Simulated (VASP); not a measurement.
# VBr3 in VASP: single point with PBE+D3(BJ)+U

Aim: the single point of VBr3 with PBE+D3(BJ)+U.

Everything below comes from runs of VASP 6.6.1. Logs are shortened: lines on timing, memory, paths and dates and some standing lists are left out, and cuts for length are marked.

**1. The cell of the first run**

The cell holds a slab with vacuum, 8 atoms: a = 6.470 Å, b = 6.470 Å, c = 20.925 Å, α = 90.00°, β = 90.00°, γ = 120.00°.

**2. Single point, PBE+D3(BJ)+U, collinear spin**

INCAR reads:

```
  PREC = Accurate
  ENCUT = 520
  EDIFF = 1E-6
  ISMEAR = -1
  SIGMA = 0.05
  LREAL = F
  LASPH = T
  NELM = 150
  ALGO = Normal
  ISIF = 2
  LWAVE = F
  LCHARG = F
  ISPIN = 2
  MAGMOM = -0.05 -0.05 -0.05 -0.05 -0.05 -0.05 1.93 1.93
  LORBIT = 11
  LMAXMIX = 4
  LDAU = T
  LDAUTYPE = 2
  LDAUL = -1 2
  LDAUU = 0 4
  LDAUJ = 0 0
  LDAUPRINT = 1
  LDIPOL = T
  IDIPOL = 3
  DIPOL = 0.5 0.5 0.500
  GGA = PE
  IVDW = 12
  NBANDS = 48
  EFIELD = 0.03
  KPAR = 4
```

KPOINTS reads:

```
Automatic mesh
0
Gamma
  12 12 1
```

POSCAR reads:

```
VBr3
1.0
    6.4697390540      0.0000000000      0.0000000000
   -3.2348695270      5.6029583766      0.0000000000
    0.0000000000      0.0000000000     20.9253092582
Br V
6 2
Direct
    0.6535887221      0.0000000000      0.4301011703
    0.0000000000      0.6535887221      0.4301011703
    0.3464112779      0.3464112779      0.4301011703
    0.3464112779      0.0000000000      0.5698988297
    0.0000000000      0.3464112779      0.5698988297
    0.6535887221      0.6535887221      0.5698988297
    0.3333333333      0.6666666667      0.5000000000
    0.6666666667      0.3333333333      0.5000000000
```

Potentials or basis: VASP PAW PBE potentials, release 64 (Br, V_sv).

Command:

```
> cat potpaw_PBE.64/Br/POTCAR potpaw_PBE.64/V_sv/POTCAR > POTCAR
> mpirun -np 4 vasp_std > vasp.out
```

OUTCAR:

```text
PREC = Accurate
   ENCUT = 520
   EDIFF = 1E-6
   ISMEAR = -1
   LREAL = F
   LASPH = T
   NELM = 150
   ISIF = 2
   ISPIN = 2
   LORBIT = 11
   GGA = PE
   IVDW = 12
 IVDW          = 12

 ion  position               nearest neighbor table
   1  0.654  0.000  0.430-   8 2.57   7 2.57
   2  0.000  0.654  0.430-   7 2.57   8 2.57
   3  0.346  0.346  0.430-   7 2.57   8 2.57
   4  0.346  0.000  0.570-   7 2.57   8 2.57
   5  0.000  0.346  0.570-   8 2.57   7 2.57
   6  0.654  0.654  0.570-   8 2.57   7 2.57
   7  0.333  0.667  0.500-   4 2.57   2 2.57   1 2.57   5 2.57   3 2.57   6 2.57
   8  0.667  0.333  0.500-   1 2.57   5 2.57   4 2.57   2 2.57   6 2.57   3 2.57

  LATTYP: Found a hexagonal cell.
 ALAT       =     6.4697390540
 C/A-ratio  =     3.2343358957

  Lattice vectors:

 A1 = (   6.4697390540,   0.0000000000,   0.0000000000)
 A2 = (  -3.2348695270,   5.6029583766,   0.0000000000)
 A3 = (   0.0000000000,   0.0000000000,  20.9253092582)

Analysis of symmetry for initial positions (statically):
=====================================================================
 Subroutine PRICEL returns:
 Original cell was already a primitive cell.

 Routine SETGRP: Setting up the symmetry group for a
 hexagonal supercell.

 Subroutine GETGRP returns: Found 12 space group operations
 (whereof 12 operations were pure point group operations)
 out of a pool of 24 trial point group operations.

The static configuration has the point symmetry D_3d.

Analysis of symmetry for dynamics (positions and initial velocities):
=====================================================================
 An external electric field (EFIELD) may reduce the allowed symmetry operations
 Subroutine PRICEL returns:
 Original cell was already a primitive cell.

 Routine SETGRP: Setting up the symmetry group for a
 hexagonal supercell.

 Subroutine GETGRP returns: Found  6 space group operations
 (whereof  6 operations were pure point group operations)
 out of a pool of 24 trial point group operations.

The dynamic configuration has the point symmetry C_3v.

Analysis of structural, dynamic, and magnetic symmetry:
=====================================================================
 Subroutine PRICEL returns:
 Original cell was already a primitive cell.

 Routine SETGRP: Setting up the symmetry group for a
 hexagonal supercell.

 Subroutine GETGRP returns: Found  6 space group operations
 (whereof  6 operations were pure point group operations)
 out of a pool of 24 trial point group operations.

The overall configuration has the point symmetry C_3v.

 Subroutine INISYM returns: Found  6 space group operations
 (whereof  6 operations are pure point group operations),
 and found     1 'primitive' translations

----------------------------------------------------------------------------------------

                                     Primitive cell

  volume of cell :     758.5357

  direct lattice vectors                    reciprocal lattice vectors
     6.469739054  0.000000000  0.000000000     0.154565739  0.089238571  0.000000000
[... 161 lines left out ...]
  o =  0.2455  v = -0.6974  0.7167 -0.0000  0.0000  0.0003  0.0000  0.0000  0.0000  0.0000  0.0000      0.0000  0.0000  0.0000  0.0000  0.0000  0.0000  0.0000  0.0000  0.0000  0.0000
  o =  0.2455  v = -0.0003  0.0000  0.0000 -0.7167 -0.6974  0.0000  0.0000  0.0000  0.0000  0.0000      0.0000  0.0000  0.0000  0.0000  0.0000  0.0000  0.0000  0.0000  0.0000  0.0000
  o =  0.9109  v = -0.7167 -0.6974 -0.0000  0.0000  0.0003  0.0000  0.0000  0.0000  0.0000  0.0000      0.0000  0.0000  0.0000  0.0000  0.0000  0.0000  0.0000  0.0000  0.0000  0.0000
  o =  0.9109  v = -0.0003  0.0000  0.0000  0.6974 -0.7167  0.0000  0.0000  0.0000  0.0000  0.0000      0.0000  0.0000  0.0000  0.0000  0.0000  0.0000  0.0000  0.0000  0.0000  0.0000

atom =   8  type =  2  l = 2

 onsite density matrix

spin component  1

  0.5873  0.3326 -0.0000  0.0001  0.0000
  0.3326  0.5691 -0.0000  0.0000  0.0001
 -0.0000 -0.0000  0.0657  0.0000 -0.0000
  0.0001  0.0000  0.0000  0.5691 -0.3326
  0.0000  0.0001 -0.0000 -0.3326  0.5873

spin component  2

  0.0736 -0.0641 -0.0000 -0.0000 -0.0000
 -0.0641  0.1202  0.0000 -0.0000 -0.0000
 -0.0000  0.0000  0.0385 -0.0000 -0.0000
 -0.0000 -0.0000 -0.0000  0.1202  0.0641
 -0.0000 -0.0000 -0.0000  0.0641  0.0736

 occupancies and eigenvectors

  o =  0.0287  v =  0.0000  0.0000  0.0000  0.0000  0.0000  0.8191  0.5736  0.0000  0.0000  0.0004      0.0000  0.0000  0.0000  0.0000  0.0000  0.0000  0.0000  0.0000  0.0000  0.0000
  o =  0.0287  v =  0.0000  0.0000  0.0000  0.0000  0.0000 -0.0004  0.0000  0.0000 -0.5736  0.8191      0.0000  0.0000  0.0000  0.0000  0.0000  0.0000  0.0000  0.0000  0.0000  0.0000
  o =  0.0385  v =  0.0000  0.0000  0.0000  0.0000  0.0000 -0.0000  0.0000 -1.0000 -0.0000  0.0000      0.0000  0.0000  0.0000  0.0000  0.0000  0.0000  0.0000  0.0000  0.0000  0.0000
  o =  0.0657  v =  0.0000 -0.0000  1.0000  0.0000  0.0000  0.0000  0.0000  0.0000  0.0000  0.0000      0.0000  0.0000  0.0000  0.0000  0.0000  0.0000  0.0000  0.0000  0.0000  0.0000
  o =  0.1651  v =  0.0000  0.0000  0.0000  0.0000  0.0000 -0.5736  0.8191  0.0000  0.0000 -0.0003      0.0000  0.0000  0.0000  0.0000  0.0000  0.0000  0.0000  0.0000  0.0000  0.0000
  o =  0.1651  v =  0.0000  0.0000  0.0000  0.0000  0.0000  0.0003  0.0000  0.0000 -0.8191 -0.5736      0.0000  0.0000  0.0000  0.0000  0.0000  0.0000  0.0000  0.0000  0.0000  0.0000
  o =  0.2455  v = -0.6974  0.7167  0.0000 -0.0000 -0.0003  0.0000  0.0000  0.0000  0.0000  0.0000      0.0000  0.0000  0.0000  0.0000  0.0000  0.0000  0.0000  0.0000  0.0000  0.0000
  o =  0.2455  v =  0.0003 -0.0000  0.0000 -0.7167 -0.6974  0.0000  0.0000  0.0000  0.0000  0.0000      0.0000  0.0000  0.0000  0.0000  0.0000  0.0000  0.0000  0.0000  0.0000  0.0000
  o =  0.9109  v = -0.7167 -0.6974  0.0000 -0.0000 -0.0003  0.0000  0.0000  0.0000  0.0000  0.0000      0.0000  0.0000  0.0000  0.0000  0.0000  0.0000  0.0000  0.0000  0.0000  0.0000
  o =  0.9109  v = -0.0003  0.0000 -0.0000 -0.6974  0.7167  0.0000  0.0000  0.0000  0.0000  0.0000      0.0000  0.0000  0.0000  0.0000  0.0000  0.0000  0.0000  0.0000  0.0000  0.0000

 number of electron      68.0000002 magnetization       4.0000109

 dipolmoment           0.000000      0.000000      0.027406 electrons x Angstroem

 Free energy of the ion-electron system (eV)
  ---------------------------------------------------
  ext. energy  EPLUGINS =         0.00000000
  ---------------------------------------------------
  free energy    TOTEN  =       -30.57081710 eV

  energy without entropy =      -30.57081708  energy(sigma->0) =      -30.57081709

 E-fermi :  -3.6504     XC(G=0):  -2.9811

 val. band max:       -4.5832081625   @ k =   0.2500   0.2500   0.0000
 cond. band min:      -2.7979071650   @ k =   0.0000   0.0000   0.0000
 fundamental gap:      1.7853009975
 Fermi energy:        -3.6503946580

 spin component 1

 k-point     1 :       0.0000    0.0000    0.0000
  band No.  band energies     occupation
      1     -69.6945      1.00000
      2     -69.6935      1.00000
      3     -43.6889      1.00000
      4     -43.6857      1.00000
      5     -43.4074      1.00000
      6     -43.4074      1.00000
[... 920 lines left out ...]
     45       2.5844      0.00000
     46       2.6424      0.00000
 Fermi energy:        -3.6503946580

 spin component 2

 k-point     1 :       0.0000    0.0000    0.0000
  band No.  band energies     occupation
      1     -67.7201      1.00000
      2     -67.7189      1.00000
      3     -42.1376      1.00000
      4     -42.1338      1.00000
      5     -41.2517      1.00000
      6     -41.2517      1.00000
[... 920 lines left out ...]
     45       2.7276      0.00000
     46       2.9800      0.00000
 [bands above 46 left out]

------------------------ aborting loop because EDIFF is reached ----------------------------------------

 vacuum level on the upper side and lower side of the slab       (xc-potential included)        -0.378         0.098

 Edisp (eV)   -1.58461

 E8    (eV) :    -0.7018

  FORCE on cell =-STRESS in cart. coord.  units (eV):
  Direction    XX          YY          ZZ          XY          YZ          ZX
  --------------------------------------------------------------------------------------
  -------------------------------------------------------------------------------------
  Total       0.26090     0.26090     0.40971     0.00000     0.00000     0.00000
  in kB       0.55108     0.55108     0.86539     0.00000     0.00000     0.00000
  external pressure =        0.66 kB  Pullay stress =        0.00 kB

 VOLUME and BASIS-vectors are now :
 -----------------------------------------------------------------------------
  energy-cutoff  :      520.00
  volume of cell :      758.54
      direct lattice vectors                 reciprocal lattice vectors
     6.469739054  0.000000000  0.000000000     0.154565739  0.089238571  0.000000000
    -3.234869527  5.602958377  0.000000000     0.000000000  0.178477142  0.000000000
     0.000000000  0.000000000 20.925309258     0.000000000  0.000000000  0.047789019

 POSITION                                       TOTAL-FORCE (eV/Angst)
 -----------------------------------------------------------------------------------
      4.22855      0.00000      9.00000         0.023546     -0.000000     -0.045779
     -2.11427      3.66203      9.00000        -0.011773      0.020391     -0.045779
      1.12060      1.94093      9.00000        -0.011773     -0.020391     -0.045779
      2.24119      0.00000     11.92531        -0.028423     -0.000000      0.055480
     -1.12060      1.94093     11.92531         0.014211     -0.024615      0.055480
      2.11427      3.66203     11.92531         0.014211      0.024615      0.055480
     -0.00000      3.73531     10.46265        -0.000000     -0.000000     -0.014552
      3.23487      1.86765     10.46265        -0.000000     -0.000000     -0.014552
 -----------------------------------------------------------------------------------
    total drift:                               -0.000000     -0.000000     -0.000043

  FREE ENERGIE OF THE ION-ELECTRON SYSTEM (eV)
  ---------------------------------------------------
  free  energy   TOTEN  =       -32.1554237759 eV

  energy  without entropy=      -32.1554237624  energy(sigma->0) =      -32.15542377

 vacuum level on the upper side and lower side of the slab         1.922         2.397

 total charge

# of ion       s       p       d       tot
------------------------------------------
    1        1.614   3.257   0.017   4.889
    2        1.614   3.257   0.017   4.889
    3        1.614   3.257   0.017   4.889
    4        1.614   3.258   0.017   4.889
    5        1.614   3.258   0.017   4.889
    6        1.614   3.258   0.017   4.889
    7        2.205   6.155   2.785  11.146
    8        2.205   6.155   2.785  11.146
--------------------------------------------------
tot         14.094  31.856   5.676  51.626

 magnetization (x)

# of ion       s       p       d       tot
------------------------------------------
    1       -0.001  -0.039   0.003  -0.037
    2       -0.001  -0.039   0.003  -0.037
    3       -0.001  -0.039   0.003  -0.037
    4       -0.001  -0.038   0.003  -0.037
    5       -0.001  -0.038   0.003  -0.037
    6       -0.001  -0.038   0.003  -0.037
    7        0.021   0.018   1.946   1.985
    8        0.021   0.018   1.946   1.985
--------------------------------------------------
tot          0.036  -0.196   3.908   3.748
```

It took 9.2 min on 4 MPI ranks of Intel Xeon 6975P-C (Granite Rapids), shared host; peak memory 1.7 GiB.

What came out:

```yaml
Free_energy: -32.1554 eV
Largest_force: 0.062 eV/Å
Band_gap_on_the_k_mesh: 1.79 eV (least direct gap 1.83 eV)
Net_moment: 4.00 μB per cell
Site_moments: Br -0.04; V +1.99 μB
Valence_electrons_inside_the_program's_atomic_spheres: Br 4.89; V 11.15
Dispersion_energy_per_atom: -0.198 eV
```

Forces on the atoms (eV/Å):
```
Br   0.024  0.000 -0.046
Br  -0.012  0.020 -0.046
Br  -0.012 -0.020 -0.046
Br  -0.028  0.000  0.055
Br   0.014 -0.025  0.055
Br   0.014  0.025  0.055
V    0.000  0.000 -0.015
V    0.000  0.000 -0.015
```

Eigenvalues of the final occupation matrices:
```tsv
site	spin	trace	eigenvalues
site 7 d	1	2.38	0.07 0.25 0.25 0.91 0.91
site 7 d	2	0.43	0.03 0.03 0.04 0.17 0.17
site 8 d	1	2.38	0.07 0.25 0.25 0.91 0.91
site 8 d	2	0.43	0.03 0.03 0.04 0.17 0.17
```
